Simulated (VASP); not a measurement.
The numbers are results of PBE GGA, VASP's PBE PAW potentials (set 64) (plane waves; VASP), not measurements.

Input for VASP

**POSCAR**
```
Mg
1.0
  1.6052003593  -2.7802890326   0.0000000000
  1.6052003593   2.7802890326   0.0000000000
  0.0000000000   0.0000000000   5.1135469848
Mg
2
Cart
  1.6052003593   0.9267648644   1.3033867460
  1.6052003593  -0.9267648644   3.8351602386
```

INCAR:
```
ALGO  =  Normal
EDIFF  =  1E-7
ENCUT  =  480
GGA  =  PE
ISIF  =  2
ISMEAR  =  1
LASPH  =  T
LCHARG  =  F
LREAL  =  F
LWAVE  =  F
NELM  =  100
PREC  =  Accurate
SIGMA  =  0.1
SYSTEM  =  Mg
```

### KPOINTS
```
Automatic
0
Gamma
12 12 8
0 0 0
```

POTCAR, in this order: Mg (PBE.64 set). Program: vasp_std.

What will the output report for the number of irreducible k-points (NKPTS), number of bands (NBANDS), largest plane-wave count, number of space-group operations, FFT grid (NGX, NGY, NGZ)?

| Property | Value |
|---|---|
| number of irreducible k-points (NKPTS) | 131 |
| number of bands (NBANDS) | 6 |
| largest plane-wave count | 1100 |
| number of space-group operations | 12 |
| FFT grid (NGX, NGY, NGZ) | 24 × 24 × 40 |

The compound is Mg in the hcp structure. This cell was strained or had an atom moved on purpose.
